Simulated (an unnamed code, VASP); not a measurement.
# LuHg3: VASP beside the unnamed code

Aim: how closely do two programs agree when they are given the same cell, functional and k mesh? The cell is taken from a series of runs on this material, whose earlier steps may have relaxed, scaled, displaced or heated it; both programs get it as it stands.

Main program and level: unnamed code; plane waves, with VASP 6.6.1 beside it; PBE.

## (1) The starting structure

The structure is cubic, space group Fm-3m (No. 225). Conventional cell: a = 7.319 Å, b = 7.319 Å, c = 7.319 Å, α = 90.00°, β = 90.00°, γ = 90.00°. Nearest to Hg lie 4 Lu at 3.17 Å and 4 Hg at 3.17 Å. Nearest to Hg lie 8 Hg at 3.17 Å. Lu has 8 Hg at 3.17 Å nearest. Farther neighbours are not listed.

## (2) VASP: relaxation of cell and atoms, PBE

The relaxed volume is the usual yardstick between codes: in a stiff, nearly cubic crystal its relative difference is about their pressure difference at one cell divided by the bulk modulus.

Lines of VASP's logs that name or quote its potential files are left out.

Contents of INCAR:

```
  PREC = Accurate
  ENCUT = 600
  EDIFF = 1E-6
  ISMEAR = -1
  SIGMA = 0.05
  LREAL = F
  LASPH = T
  NELM = 80
  ALGO = Normal
  ISIF = 3
  LWAVE = F
  LCHARG = F
  GGA = PE
  IBRION = 2
  NSW = 90
  EDIFFG = -0.015
```

Contents of POSCAR:

```
LuHg3
1.0
    0.0000000000      3.6595000000      3.6595000000
    3.6595000000      0.0000000000      3.6595000000
    3.6595000000      3.6595000000      0.0000000000
Hg Lu
3 1
Direct
    0.7500000000      0.7500000000      0.7500000000
    0.5000000000      0.5000000000      0.5000000000
    0.2500000000      0.2500000000      0.2500000000
    0.0000000000      0.0000000000      0.0000000000
```

Contents of KPOINTS:

```
regular mesh
0
Gamma
  6 6 6
```

PAW data sets: Hg and Lu (PBE family, release 64).

Launch:

```console
$ mpirun -np 1 vasp_std > vasp.out
```

Numbers of over 12 decimals in the logs are rounded to 6 here.

The log of the run:

```text
[banner, memory and clock lines left out]
POSCAR found type information on POSCAR HgLu
 POSCAR found :  2 types and       4 ions
 LDA part: xc-table for (Slater+PW92), standard interpolation
 POSCAR, INCAR and KPOINTS ok, starting setup
 FFT: planning ... GRIDC
 FFT: planning ... GRID_SOFT
 FFT: planning ... GRID
 WAVECAR not read
 entering main loop
N       E                     dE             d eps       ncg     rms          rms(c)
DAV:   1     0.574549260731E+03    0.57455E+03   -0.30024E+04  1640   0.528E+03
DAV:   2     0.591251339110E+02   -0.51542E+03   -0.49717E+03  1360   0.822E+02
DAV:   3    -0.283550456225E+01   -0.61961E+02   -0.60211E+02  1220   0.173E+02
DAV:   4    -0.619542740274E+01   -0.33599E+01   -0.33230E+01  1640   0.385E+01
DAV:   5    -0.628747897980E+01   -0.92052E-01   -0.91879E-01  1600   0.496E+00    0.711E+00
DAV:   6    -0.595373619054E+01    0.33374E+00   -0.10869E+00  1476   0.966E+00    0.517E+00
DAV:   7    -0.592676884562E+01    0.26967E-01   -0.15731E-01  1524   0.368E+00    0.258E+00
DAV:   8    -0.592046303569E+01    0.63058E-02   -0.34333E-02  1780   0.173E+00    0.176E-01
DAV:   9    -0.592061154622E+01   -0.14851E-03   -0.31057E-03  1724   0.122E+00    0.130E-01
DAV:  10    -0.592077346921E+01   -0.16192E-03   -0.35028E-04  1768   0.179E-01    0.350E-02
DAV:  11    -0.592077871048E+01   -0.52413E-05   -0.95044E-05  1936   0.227E-01    0.171E-02
DAV:  12    -0.592077877470E+01   -0.64225E-07   -0.12886E-05  1712   0.781E-02    0.325E-03
DAV:  13    -0.592077882989E+01   -0.55186E-07   -0.15433E-06   876   0.965E-03
   1 F= -.59207788E+01 E0= -.59152875E+01  d E =-.592078E+01
       N       E                     dE             d eps       ncg     rms          rms(c)
DAV:   1    -0.955940804450E+01   -0.36386E+01   -0.50398E+01  1828   0.796E+01    0.127E+01
DAV:   2    -0.622644127132E+01    0.33330E+01   -0.96620E+00  1560   0.551E+01    0.473E+00
DAV:   3    -0.585420478238E+01    0.37224E+00   -0.25334E+00  1912   0.947E+00    0.219E+00
DAV:   4    -0.589152589180E+01   -0.37321E-01   -0.16424E-01  1840   0.116E+01    0.994E-01
DAV:   5    -0.593345533192E+01   -0.41929E-01   -0.11061E-01  2048   0.235E+00    0.724E-01
DAV:   6    -0.594232991303E+01   -0.88746E-02   -0.58584E-03  1624   0.763E-01    0.422E-01
DAV:   7    -0.594902231053E+01   -0.66924E-02   -0.12218E-02  2068   0.141E+00    0.106E-01
DAV:   8    -0.594924508563E+01   -0.22278E-03   -0.85373E-04  1684   0.328E-01    0.357E-02
DAV:   9    -0.594924456205E+01    0.52359E-06   -0.95194E-05  1712   0.128E-01    0.204E-02
DAV:  10    -0.594924500181E+01   -0.43976E-06   -0.45590E-06  1128   0.232E-02
   2 F= -.59492450E+01 E0= -.59439967E+01  d E =-.284662E-01
       N       E                     dE             d eps       ncg     rms          rms(c)
DAV:   1    -0.606171431276E+01   -0.11247E+00   -0.15309E+00  1840   0.133E+01    0.257E+00
DAV:   2    -0.595437392791E+01    0.10734E+00   -0.28698E-01  1756   0.148E+01    0.805E-01
DAV:   3    -0.594599039707E+01    0.83835E-02   -0.11226E-01  1932   0.218E+00    0.617E-01
DAV:   4    -0.594834614512E+01   -0.23557E-02   -0.73164E-03  1740   0.135E+00    0.238E-01
DAV:   5    -0.594983168652E+01   -0.14855E-02   -0.30496E-03  1908   0.231E-01    0.203E-01
DAV:   6    -0.595069421311E+01   -0.86253E-03   -0.10899E-03  1940   0.457E-01    0.376E-02
DAV:   7    -0.595072248787E+01   -0.28275E-04   -0.20532E-04  1904   0.801E-02    0.123E-02
DAV:   8    -0.595072375917E+01   -0.12713E-05   -0.14736E-05  1412   0.192E-02    0.645E-03
DAV:   9    -0.595072357205E+01    0.18711E-06   -0.84430E-07   928   0.977E-03
   3 F= -.59507236E+01 E0= -.59455472E+01  d E =-.299447E-01
[... lines that VASP prints between these steps are left out, but for these:]
 reached required accuracy - stopping structural energy minimisation
```

Parts of OUTCAR (step 2):

```text
 ion  position               nearest neighbor table
   1  0.750  0.750  0.750-   2 3.17   4 3.17   2 3.17   2 3.17   2 3.17   4 3.17   4 3.17   4 3.17
                             3 3.66   3 3.66   3 3.66   3 3.66   3 3.66   3 3.66
   2  0.500  0.500  0.500-   1 3.17   3 3.17   3 3.17   3 3.17   3 3.17   1 3.17   1 3.17   1 3.17
                             4 3.66   4 3.66   4 3.66   4 3.66   4 3.66   4 3.66
   3  0.250  0.250  0.250-   2 3.17   4 3.17   4 3.17   4 3.17   4 3.17   2 3.17   2 3.17   2 3.17
                             1 3.66   1 3.66   1 3.66   1 3.66   1 3.66   1 3.66
   4  0.000  0.000  0.000-   1 3.17   3 3.17   1 3.17   1 3.17   1 3.17   3 3.17   3 3.17   3 3.17
                             2 3.66   2 3.66   2 3.66   2 3.66   2 3.66   2 3.66

----------------------------------------------------------------------------------------

  volume of cell :      98.0156

  direct lattice vectors                    reciprocal lattice vectors
     0.000000000  3.659500000  3.659500000    -0.136630687  0.136630687  0.136630687
     3.659500000  0.000000000  3.659500000     0.136630687 -0.136630687  0.136630687
     3.659500000  3.659500000  0.000000000     0.136630687  0.136630687 -0.136630687

 Following reciprocal coordinates:
            Coordinates               Weight
  0.000000  0.000000  0.000000      1.000000
  0.166667  0.000000  0.000000      8.000000
  0.333333  0.000000  0.000000      8.000000
  0.500000  0.000000  0.000000      4.000000
  0.166667  0.166667  0.000000      6.000000
  0.333333  0.166667  0.000000     24.000000
  0.500000  0.166667  0.000000     24.000000
 -0.333333  0.166667  0.000000     24.000000
 -0.166667  0.166667  0.000000     12.000000
  0.333333  0.333333  0.000000      6.000000
  0.500000  0.333333  0.000000     24.000000
 -0.333333  0.333333  0.000000     12.000000
  0.500000  0.500000  0.000000      3.000000
[...]
3     -24.5054      2.00000
      4     -24.5046      2.00000
      5      -4.7506      2.00000
      6      -4.6378      2.00000
      7      -4.4503      2.00000
      8      -4.4440      2.00000
      9      -4.2527      2.00000
     10      -4.1899      2.00000
     11      -4.1117      2.00000
     12      -3.9844      2.00000
     13      -3.7791      2.00000
     14      -3.5833      2.00000
     15      -3.5559      2.00000
     16      -3.4082      2.00000
     17      -3.3321      2.00000
     18      -3.0902      2.00000
     19      -3.0471      2.00000
     20      -2.5636      2.00000
     21      -2.5045      2.00000
     22      -2.5039      2.00000
     23      -2.4966      2.00000
     24      -2.4839      2.00000
     25      -2.4805      2.00000
     26      -2.4727      2.00000
     27      -2.4048      2.00000
     28      -0.7797      2.00000
     29      -0.3054      2.00000
     30       2.1681      2.00000
     31       2.1995      2.00000
     32       4.9408      0.00000
     33       5.4831      0.00000
     34       5.7142      0.00000
     35       5.8635      0.00000
     36       6.5470      0.00000

 k-point    12 :      -0.3333    0.3333    0.0000
  band No.  band energies     occupation
      1     -53.8590      2.00000
      2     -24.5077      2.00000
      3     -24.5072      2.00000
      4     -24.5044      2.00000
      5      -4.6853      2.00000
      6      -4.5671      2.00000
      7      -4.4248      2.00000
      8      -4.4086      2.00000
      9      -4.3807      2.00000
     10      -4.1280      2.00000
     11      -4.0645      2.00000
     12      -3.9410      2.00000
     13      -3.8539      2.00000
     14      -3.7709      2.00000
     15      -3.4872      2.00000
     16      -3.3755      2.00000
     17      -3.3362      2.00000
     18      -3.1444      2.00000
     19      -3.0314      2.00000
     20      -2.5078      2.00000
     21      -2.5076      2.00000
     22      -2.5026      2.00000
     23      -2.4962      2.00000
     24      -2.4856      2.00000
     25      -2.4831      2.00000
     26      -2.4617      2.00000
     27      -2.0846      2.00000
     28      -1.2564      2.00000
     29      -0.8423      2.00000
     30       2.5584      2.00000
     31       2.5718      2.00000
     32       4.9680      0.00000
     33       5.4658      0.00000
     34       5.8620      0.00000
     35       6.3092      0.00000
     36       6.4325      0.00000

 k-point    13 :       0.5000    0.5000    0.0000
  band No.  band energies     occupation
      1     -53.8590      2.00000
      2     -24.5102      2.00000
      3     -24.5047      2.00000
      4     -24.5047      2.00000
      5      -4.8454      2.00000
      6      -4.7286      2.00000
      7      -4.4505      2.00000
      8      -4.4505      2.00000
      9      -4.2609      2.00000
     10      -4.1727      2.00000
     11      -3.9316      2.00000
     12      -3.9316      2.00000
     13      -3.6935      2.00000
     14      -3.6730      2.00000
     15      -3.6162      2.00000
     16      -3.3637      2.00000
     17      -3.3376      2.00000
     18      -3.0275      2.00000
     19      -3.0275      2.00000
     20      -2.5384      2.00000
     21      -2.5077      2.00000
     22      -2.5077      2.00000
     23      -2.4835      2.00000
     24      -2.4835      2.00000
     25      -2.4797      2.00000
     26      -2.4690      2.00000
     27      -1.8045      2.00000
     28      -1.7470      2.00000
     29       0.2224      2.00000
     30       2.0312      2.00000
     31       2.0312      2.00000
     32       4.1056      0.00000
     33       5.4943      0.00000
     34       5.4943      0.00000
     35       5.6800      0.00000
     36       6.9104      0.00000

 k-point    14 :       0.5000    0.3333    0.1667
  band No.  band energies     occupation
      1     -53.8591      2.00000
      2     -24.5083      2.00000
      3     -24.5055      2.00000
      4     -24.5044      2.00000
      5      -4.6384      2.00000
      6      -4.5855      2.00000
      7      -4.4902      2.00000
      8      -4.3874      2.00000
      9      -4.3652      2.00000
     10      -4.2608      2.00000
     11      -4.1024      2.00000
     12      -3.9797      2.00000
     13      -3.7984      2.00000
     14      -3.5978      2.00000
     15      -3.5836      2.00000
     16      -3.4460      2.00000
     17      -3.2684      2.00000
     18      -3.2305      2.00000
     19      -3.0420      2.00000
     20      -2.9448      2.00000
     21      -2.5069      2.00000
     22      -2.5001      2.00000
     23      -2.4969      2.00000
     24      -2.4907      2.00000
     25      -2.4894      2.00000
     26      -2.4806      2.00000
     27      -2.4718      2.00000
     28      -0.4927      2.00000
     29       0.0392      2.00000
     30       1.9176      2.00000
     31       3.5978      0.02210
     32       4.6357      0.00000
     33       5.7134      0.00000
     34       5.8365      0.00000
     35       5.8636      0.00000
     36       6.6756      0.00000

------------------------ aborting loop because EDIFF is reached ----------------------------------------

  FORCE on cell =-STRESS in cart. coord.  units (eV):
  Direction    XX          YY          ZZ          XY          YZ          ZX
  --------------------------------------------------------------------------------------
  augment   200.56639   200.56639   200.56639    -0.00003    -0.00003    -0.00003
  -------------------------------------------------------------------------------------
  Total        0.0598272      0.0598272      0.0598272      0.0000000     -0.0000000      0.0000000
  in kB        1.0200540      1.0200540      1.0200540      0.0000000     -0.0000000      0.0000000
  external PRESSURE =       1.0200540 kB  Pullay stress =       0.0000000 kB

 VOLUME and BASIS-vectors are now :
 -----------------------------------------------------------------------------
  energy-cutoff  :      600.00
  volume of cell :       93.97
      direct lattice vectors                 reciprocal lattice vectors
     0.000000000  3.608434019  3.608434019    -0.138564263  0.138564263  0.138564263
     3.608434019  0.000000000  3.608434019     0.138564263 -0.138564263  0.138564263
     3.608434019  3.608434019 -0.000000000     0.138564263  0.138564263 -0.138564263

 POSITION                                       TOTAL-FORCE (eV/Angst)
 -----------------------------------------------------------------------------------
      5.41265      5.41265      5.41265         0.000000      0.000000      0.000000
      3.60843      3.60843      3.60843         0.000000     -0.000000     -0.000000
      1.80422      1.80422      1.80422        -0.000000     -0.000000     -0.000000
      0.00000      0.00000      0.00000         0.000000     -0.000000     -0.000000
 -----------------------------------------------------------------------------------
    total drift:                               -0.000000     -0.000000      0.000000

  FREE ENERGIE OF THE ION-ELECTRON SYSTEM (eV)
  ---------------------------------------------------
  free  energy   TOTEN  =        -5.9507235721 eV

  energy  without entropy=       -5.9403708117  energy(sigma->0) =       -5.94554719

 reached required accuracy - stopping structural energy minimisation

[... 2 further parts left out ...]
```

CONTCAR:

```
LuHg3
   1.00000000000000
     0.0000000000000000    3.6084340190094513    3.6084340190094513
     3.6084340190094513    0.0000000000000000    3.6084340190094513
     3.6084340190094513    3.6084340190094513   -0.0000000000000000
  Hg              Lu
     3     1
Direct
     0.7500000000000000    0.7500000000000000    0.7500000000000000
     0.5000000000000000    0.5000000000000000    0.5000000000000000
     0.2500000000000000    0.2500000000000000    0.2500000000000000
     0.0000000000000000    0.0000000000000000    0.0000000000000000
```

[end of part 1 of 2]

[Lines on the potential files, build, host, timing and source positions are cut from VASP's logs without a mark.]

[Logs are printed without paths, hosts, clocks, repeated set-up lines and the standing remarks that a program may print on its own settings, such as how far it seeks lower states.]

[Hosts, paths, dates, database ids (printed as entryN), source tags and the programs' standing remarks are cut or masked in the printed files.]

[VASP runs that did not converge can be left out without a line of their own.]
